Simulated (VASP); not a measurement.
Data:

```yaml
crystal:
  lattice:
    - [4.14005, 0.00000, 0.00000]
    - [0.00000, 4.14005, 0.00000]
    - [0.00000, 0.00000, 4.14005]
  atoms:
    - { symbol: Ca, position: [0.00000, 0.00000, 0.00000] }
    - { symbol: B, position: [0.79792, 0.50000, 0.50000] }
    - { symbol: B, position: [0.50000, 0.20208, 0.50000] }
    - { symbol: B, position: [0.50000, 0.79792, 0.50000] }
    - { symbol: B, position: [0.20208, 0.50000, 0.50000] }
    - { symbol: B, position: [0.50000, 0.50000, 0.79792] }
    - { symbol: B, position: [0.50000, 0.50000, 0.20208] }
```

These are r2SCAN meta-GGA, VASP's PBE PAW potentials (set 64) (plane waves; VASP) values and carry that method's errors. Numerical set-up: 520 eV cut-off, 6×6×6 Γ-centred mesh, tetrahedra with Blöchl corrections, potentials Ca_sv B.

Q: The job: CaB₆ (cab6), 7 atoms, r2SCAN, static run with bands along six high-symmetry lines (10 k-points each) in the same job, 520 eV, 6×6×6 Γ-centred mesh. Roughly how much core time does it take on a busy server core?

A: About 2 core-minutes (one run on a shared machine, a rough figure). The self-consistent part had 20 irreducible k-points, 18 bands, up to 1936 plane waves and 21 electronic steps.

The compound is CaB6 in the cab6 structure. It was relaxed first.
